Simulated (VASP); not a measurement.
# In5Cu6Ru9 (P1) in VASP: notebook

The runs below take In5Cu6Ru9 through single point, with PBE.

Program: VASP 6.6.1. These are calculated values, not measurements. Logs are shortened: lines on timing, memory, paths and dates and some standing lists are left out, and cuts for length are marked.

**1. The cell of the first run**

The typed cell holds 20 atoms: a = 7.401 Å, b = 7.394 Å, c = 7.433 Å, α = 107.24°, β = 107.40°, γ = 115.04°.

**2. Single point, PBE**

INCAR reads:

```
  ALGO = Fast
  EDIFF = 1E-6
  ENCUT = 520
  GGA = PE
  ISIF = 2
  ISMEAR = 0
  ISYM = 0
  LASPH = T
  LCHARG = F
  LREAL = Auto
  LWAVE = F
  NBANDS = 144
  NELM = 100
  PREC = Accurate
  SIGMA = 0.1
```

KPOINTS reads:

```
Automatic mesh
0
Gamma
  2 2 2
  0.5 0.5 0.5
```

POSCAR reads:

```
In5Cu6Ru9
1.0
   -5.9060973695      3.9756414700      2.0228978354
    5.9318867968      3.9686648474     -1.9315763083
   -1.9657666731     -4.0470916608     -5.9169957743
Cu Ru In
6 9 5
Direct
    0.0450437870      0.3448170223      0.8893983807
    0.1679839537      0.3805438574      0.5947092817
    0.2773337690      0.0967164162      0.4135329149
    1.0138228133     -0.0135090247      0.0124452043
    0.8612947887      0.9522759017      0.2987977312
    0.8859565942      0.3024772922      0.1945356162
    0.1128067946      0.7038771947      0.7873843664
    0.1449444456      0.0255987241      0.7082536778
    0.2245722795      0.7487766246      0.4861149827
    0.6114202051      0.2022287904      0.7672146617
    0.7313932145      0.9265610689      0.5897053213
    0.7511772538      0.2561953419      0.4975746785
    0.8191133426      0.6032194805      0.4055669231
    0.4527918283      0.1599632822      0.1258893519
    0.9389342915      0.6311109995      0.1015529558
    0.5620521954      0.8826663605      0.8873703957
    0.6773807073      0.5658425707      0.7026380012
    0.3168179281      0.4306407847      0.3057430118
    0.3854765053      0.8111576580      0.2048425922
    0.4930883991      0.4768536072      0.9938052075
```

Potentials or basis: VASP PAW PBE potentials, release 64 (Cu, Ru_pv, In_d).

The run is started by

```console
> cat potpaw_PBE.64/Cu/POTCAR potpaw_PBE.64/Ru_pv/POTCAR potpaw_PBE.64/In_d/POTCAR > POTCAR
> mpirun -np 1 vasp_std > vasp.out
```

OUTCAR:

```text
EDIFF = 1E-6
   ENCUT = 520
   GGA = PE
   ISIF = 2
   ISMEAR = 0
   ISYM = 0
   LASPH = T
   LREAL = Auto
   NELM = 100
   PREC = Accurate

 ion  position               nearest neighbor table
   1  0.045  0.345  0.889-  11 2.58   2 2.65  10 2.66  12 2.74  15 2.78  20 2.80  19 2.84  18 2.84
                             8 2.85   7 2.86
   2  0.168  0.381  0.595-  12 2.60   5 2.61   1 2.65   7 2.66   3 2.70  18 2.74   6 2.79  20 2.85
                             8 2.94   9 2.96  16 3.05  17 3.15
   3  0.277  0.097  0.414-   5 2.54  10 2.63   4 2.66   9 2.68   2 2.70  18 2.74   8 2.75  19 2.78
                            15 2.83  14 2.87  17 2.92  12 2.97
   4  0.014  0.986  0.012-  17 2.64   3 2.66  14 2.67  18 2.68   5 2.72   8 2.76   7 2.77  15 2.77
                            16 2.86  11 2.98
   5  0.861  0.952  0.299-   3 2.54   2 2.61  11 2.64   4 2.72  15 2.78  13 2.84  12 2.86   8 2.86
                            20 2.90  16 2.93  19 2.99
   6  0.886  0.302  0.195-  16 2.61  15 2.62  13 2.64  18 2.67   9 2.72  14 2.74  12 2.77   2 2.79
                            10 2.87
   7  0.113  0.704  0.787-   8 2.55  13 2.65   2 2.66   9 2.67  17 2.73  16 2.75  12 2.75   4 2.77
                            19 2.79  14 2.83   1 2.86  15 3.06
   8  0.145  0.026  0.708-   7 2.55  11 2.61  13 2.62   9 2.62  20 2.74   3 2.75   4 2.76  14 2.80
                             1 2.85   5 2.86   2 2.94  10 2.96  17 3.66  16 3.68
   9  0.225  0.749  0.486-  13 2.52  15 2.60   8 2.62   7 2.67   3 2.68   6 2.72  19 2.76  16 2.80
                            18 2.80  10 2.82   2 2.96  11 3.14
  10  0.611  0.202  0.767-  12 2.57   3 2.63   1 2.66  16 2.69  11 2.71  15 2.71  17 2.74   9 2.82
                            20 2.84   6 2.87   8 2.96  14 3.26  19 3.63
  11  0.731  0.927  0.590-   1 2.58   8 2.61   5 2.64  12 2.68  10 2.71  19 2.79  13 2.81  16 2.88
                            17 2.93   4 2.98  18 3.05   9 3.14
  12  0.751  0.256  0.498-  10 2.57   2 2.60  14 2.62  11 2.68  17 2.71  13 2.73   1 2.74  19 2.75
                             7 2.75   6 2.77   5 2.86   3 2.97
  13  0.819  0.603  0.406-   9 2.52   8 2.62   6 2.64   7 2.65  15 2.69  12 2.73  14 2.74  17 2.75
                            11 2.81  20 2.84   5 2.84  18 3.13
  14  0.453  0.160  0.126-  12 2.62   4 2.67  19 2.69  13 2.74  20 2.74   6 2.74  18 2.78   8 2.80
                             7 2.83  16 2.85   3 2.87  10 3.26
  15  0.939  0.631  0.102-   9 2.60   6 2.62  13 2.69  10 2.71  19 2.73  20 2.74   4 2.77  17 2.78
                             5 2.78   1 2.78   3 2.83   7 3.06
  16  0.562  0.883  0.887-   6 2.61  10 2.69   7 2.75   9 2.80  14 2.85   4 2.86  11 2.88   5 2.93
                            17 2.93   2 3.05  19 3.09  20 3.20   8 3.68  18 3.84
  17  0.677  0.566  0.703-   4 2.64  12 2.71   7 2.73  10 2.74  13 2.75  15 2.78  18 2.85   3 2.92
                            16 2.93  11 2.93  20 2.97   2 3.15   8 3.66
  18  0.317  0.431  0.306-   6 2.67   4 2.68   2 2.74   3 2.74  14 2.78   9 2.80   1 2.84  17 2.85
                            19 3.00  20 3.02  11 3.05  13 3.13  16 3.84
  19  0.385  0.811  0.205-  14 2.69  15 2.73  12 2.75   9 2.76   3 2.78   7 2.79  11 2.79   1 2.84
                             5 2.99  18 3.00  20 3.05  16 3.09  10 3.63
  20  0.493  0.477  0.994-  14 2.74  15 2.74   8 2.74   1 2.80  13 2.84  10 2.84   2 2.85   5 2.90
                            17 2.97  18 3.02  19 3.05  16 3.20

IMPORTANT INFORMATION: All symmetrisations will be switched off!
NOSYMM: (Re-)initialisation of all symmetry stuff for point group C_1.

----------------------------------------------------------------------------------------

                                     Primitive cell

  volume of cell :     306.7145

  direct lattice vectors                    reciprocal lattice vectors
    -5.906097370  3.975641470  2.022897835    -0.102048793  0.126814949 -0.052835530
     5.931886797  3.968664847 -1.931576308     0.050004168  0.126902721 -0.103411172
    -1.965766673 -4.047091661 -5.916995774    -0.051211993  0.001928580 -0.153309947

  length of vectors
     7.401339533  7.393819627  7.433305356     0.171136147  0.171168303  0.161648778

  position of ions in fractional coordinates (direct lattice)
     0.045043787  0.344817022  0.889398381
     0.167983954  0.380543857  0.594709282
     0.277333769  0.096716416  0.413532915
     0.013822813  0.986490975  0.012445204
     0.861294789  0.952275902  0.298797731
     0.885956594  0.302477292  0.194535616
[... 12 lines left out ...]
     0.385476505  0.811157658  0.204842592
     0.493088399  0.476853607  0.993805208

  ion indices of the primitive-cell ions
   primitive index   ion index
                 1           1
                 2           2
                 3           3
                 4           4
                 5           5
                 6           6
[... 12 lines left out ...]
                19          19
                20          20

----------------------------------------------------------------------------------------

 KPOINTS: Automatic mesh

Automatic generation of k-mesh.
 Grid dimensions read from file:
 generate k-points for:    2    2    2

 Generating k-lattice:

  Cartesian coordinates                     Fractional coordinates (reciprocal lattice)
    -0.051024397  0.063407475 -0.026417765     0.500000000 -0.000000000  0.000000000
     0.025002084  0.063451360 -0.051705586     0.000000000  0.500000000  0.000000000
    -0.025605997  0.000964290 -0.076654973     0.000000000  0.000000000  0.500000000

  Length of vectors
     0.085568073  0.085584151  0.080824389

  Shift w.r.t. Gamma in fractional coordinates (k-lattice)
     0.500000000  0.500000000  0.500000000

 Subroutine IBZKPT returns following result:
 ===========================================

 Found      4 irreducible k-points:

 Following reciprocal coordinates:
            Coordinates               Weight
  0.250000  0.250000  0.250000      2.000000
 -0.250000  0.250000  0.250000      2.000000
  0.250000 -0.250000  0.250000      2.000000
 -0.250000 -0.250000  0.250000      2.000000
   k-points           NKPTS =      4   k-points in BZ     NKDIM =      4   number of bands    NBANDS=    144
   number of dos      NEDOS =    301   number of ions     NIONS =     20
   total plane-waves  NPLWV = 175616
   dimension x,y,z NGX =    56 NGY =   56 NGZ =   56
   dimension x,y,z NGXF=   112 NGYF=  112 NGZF=  112
   ions per type =               6   9   5
   NGX,Y,Z   is equivalent  to a cutoff of  12.58, 12.59, 12.52 a.u.
   NGXF,Y,Z  is equivalent  to a cutoff of  25.16, 25.18, 25.05 a.u.
 SYSTEM =  unknown system
   PREC   = accura    normal or accurate (medium, high low for compatibility)
   ISTART =      0    job   : 0-new  1-cont  2-samecut
   ICHARG =      2    charge: 1-file 2-atom 10-const
   ISPIN  =      1    spin polarized calculation?
   LNONCOLLINEAR =      F non collinear calculations
   LSORBIT =      F    spin-orbit coupling
   LASPH  =      T    aspherical Exc in radial PAW
   ENCUT  =  520.0 eV  38.22 Ry    6.18 a.u.  13.76 13.75 13.82*2*pi/ulx,y,z
   NELM   =    100;   NELMIN=  2; NELMDL= -5     # of ELM steps
   EDIFF  = 0.1E-05   stopping-criterion for ELM
   LREAL  =      T    real-space projection
   EDIFFG = 0.1E-04   stopping-criterion for IOM
   NSW    =      0    number of steps for IOM
   IBRION =     -1    ionic relax: 0-MD 1-quasi-New 2-CG
   NFREE  =      0    steps in history (QN), initial steepest desc. (CG)
   ISIF   =      2    stress and relaxation
   ISYM   =      0    0-nonsym 1-usesym 2-fastsym
   POTIM  = 0.5000    time-step for ionic-motion
   TEBEG  =    0.0;   TEEND  =   0.0 temperature during run
   PSTRESS=    0.0 pullay stress
   NELECT =     257.0000    total number of electrons
   NUPDOWN=      -1.0000    fix difference up-down
   EMIN   =  10.00;   EMAX   =-10.00  energy-range for DOS
   EFERMI =   0.00;   METHOD = LEGACY
   ISMEAR =     0;   SIGMA  =   0.10  broadening in eV -4-tet -1-fermi 0-gaus
   EFERMI_NEDOS =   21; number of points for ismear=-14 and -15
   IALGO  =     68    algorithm
   IMIX   =      4    mixing-type and parameters
     AMIX     =   0.40;   BMIX     =  1.00
     AMIX_MAG =   1.60;   BMIX_MAG =  1.00
  volume/ion in A,a.u.               =      15.34       103.49
  Fermi-wavevector in a.u.,A,eV,Ry     =   1.543386  2.916576 32.409612  2.382039
  Thomas-Fermi vector in A             =   2.649056
   LORBIT       =      0    0 simple, 1 ext, 2 COOP (PROOUT), +10 PAW based schemes
   GGA     = PE    functional components
   LHFCALC =     F    Hartree Fock is set to
   AEXX    =    0.0000 exact exchange contribution
   IVDW    =     0    specifies the selected vdW correction
   LEPSILON=     F    determine dielectric tensor
   LRPA    =     F    only Hartree local field effects (RPA)
 non-spin polarized calculation
 RMM-DIIS sequential band-by-band and
 Gauss-broadening in eV      SIGMA  =   0.10
  energy-cutoff  :      520.00
  volume of cell :      306.71
 maximum number of plane-waves:      8269
   NGX = 27   NGY = 27   NGZ = 27

 number of electron     256.9999997 magnetization

 Free energy of the ion-electron system (eV)
  ---------------------------------------------------
  ext. energy  EPLUGINS =         0.00000000
  ---------------------------------------------------
  free energy    TOTEN  =      -113.17857811 eV

  energy without entropy =     -113.09499345  energy(sigma->0) =     -113.13678578

 E-fermi :  10.0153     XC(G=0): -12.6646

 val. band max:        9.9875172162   @ k =   0.2500  -0.2500   0.2500
 cond. band min:      10.0375060769   @ k =  -0.2500   0.2500   0.2500
 fundamental gap:      0.0499888607
 Fermi energy:        10.0153211240

 k-point     1 :       0.2500    0.2500    0.2500
  band No.  band energies     occupation
      1     -33.0298      2.00000
      2     -32.8995      2.00000
      3     -32.8801      2.00000
      4     -32.8435      2.00000
      5     -32.7334      2.00000
      6     -32.7031      2.00000
[... 132 lines left out ...]
    139      11.2456      0.00000
    140      11.3979      0.00000

 k-point     2 :      -0.2500    0.2500    0.2500
  band No.  band energies     occupation
      1     -33.0294      2.00000
      2     -32.9118      2.00000
      3     -32.8896      2.00000
      4     -32.8108      2.00000
      5     -32.7267      2.00000
      6     -32.7105      2.00000
[... 132 lines left out ...]
    139      11.5390      0.00000
    140      11.6631      0.00000

 k-point     3 :       0.2500   -0.2500    0.2500
  band No.  band energies     occupation
      1     -33.0296      2.00000
      2     -32.9031      2.00000
      3     -32.8931      2.00000
      4     -32.8208      2.00000
      5     -32.7257      2.00000
      6     -32.7073      2.00000
[... 132 lines left out ...]
    139      11.3498      0.00000
    140      11.6267      0.00000

 k-point     4 :      -0.2500   -0.2500    0.2500
  band No.  band energies     occupation
      1     -33.0302      2.00000
      2     -32.9031      2.00000
      3     -32.8858      2.00000
      4     -32.8280      2.00000
      5     -32.7268      2.00000
      6     -32.7100      2.00000
[... 132 lines left out ...]
    139      11.9472      0.00000
    140      12.1658      0.00000
 [bands above 140 left out]

------------------------ aborting loop because EDIFF is reached ----------------------------------------

  FORCE on cell =-STRESS in cart. coord.  units (eV):
  Direction    XX          YY          ZZ          XY          YZ          ZX
  --------------------------------------------------------------------------------------
  -------------------------------------------------------------------------------------
  Total        0.4227416      0.3620560      0.3748224      0.0232359      0.0525830     -0.0904679
  in kB        2.2082659      1.8912636      1.9579514      0.1213769      0.2746768     -0.4725750
  external PRESSURE =       2.0191603 kB  Pullay stress =       0.0000000 kB

 VOLUME and BASIS-vectors are now :
 -----------------------------------------------------------------------------
  energy-cutoff  :      520.00
  volume of cell :      306.71
      direct lattice vectors                 reciprocal lattice vectors
    -5.906097370  3.975641470  2.022897835    -0.102048793  0.126814949 -0.052835530
     5.931886797  3.968664847 -1.931576308     0.050004168  0.126902721 -0.103411172
    -1.965766673 -4.047091661 -5.916995774    -0.051211993  0.001928580 -0.153309947

 POSITION                                       TOTAL-FORCE (eV/Angst)
 -----------------------------------------------------------------------------------
      0.03103     -2.05194     -5.83749        -0.000830      0.001937     -0.001985
      0.09615     -0.22875     -3.91413        -0.003704      0.003410     -0.006348
     -1.87716     -0.18719     -2.07267        -0.003058      0.001506      0.006580
      5.74565      3.91964     -1.95116         0.008005      0.000493     -0.003268
     -0.02546      5.99420     -1.86507         0.001606     -0.002912     -0.001985
     -3.82070      3.93537      0.05688        -0.004681     -0.009979     -0.002413
[... 12 lines left out ...]
      2.13236      3.92271     -1.99909         0.009436      0.002569      0.006670
     -2.03718     -0.16921     -5.80395         0.000539      0.003586      0.014755
 -----------------------------------------------------------------------------------
    total drift:                               -0.017578      0.032533      0.020749

  FREE ENERGIE OF THE ION-ELECTRON SYSTEM (eV)
  ---------------------------------------------------
  free  energy   TOTEN  =      -113.1785781058 eV

  energy  without entropy=     -113.0949934461  energy(sigma->0) =     -113.13678578
```

Run time: 9.1 min. Hardware: 1 thread of Intel Xeon 6975P-C (Granite Rapids), shared host; peak memory 0.48 GiB.

What came out:

```
Free energy            : -113.1786 eV
Pressure               : 0.2 GPa
Largest force          : 0.023 eV/Å
Band gap on the k mesh : zero (an odd number of electrons rules out a gap without spin polarisation)
```

Forces in eV/Å, atoms in the order of the input:
```
Cu  -0.001  0.002 -0.002
Cu  -0.004  0.003 -0.006
Cu  -0.003  0.002  0.007
Cu   0.008  0.000 -0.003
Cu   0.002 -0.003 -0.002
Cu  -0.005 -0.010 -0.002
Ru   0.007  0.007  0.011
Ru  -0.010  0.003 -0.011
Ru  -0.010  0.000 -0.009
Ru   0.011  0.001 -0.008
Ru   0.010 -0.005  0.004
Ru   0.010 -0.018 -0.007
Ru  -0.004 -0.001  0.001
Ru  -0.008 -0.004 -0.010
Ru   0.004 -0.020  0.004
In   0.011  0.010  0.018
In  -0.011  0.017 -0.006
In  -0.017  0.009  0.001
In   0.009  0.003  0.007
In   0.001  0.004  0.015
```

Caveat: the k points lie up to 0.53 Å⁻¹ apart, too coarse for converged energies and pressures of a metal; spin-orbit coupling is left out, which moves the levels of the heavy elements.

[end of part 1 of 2]
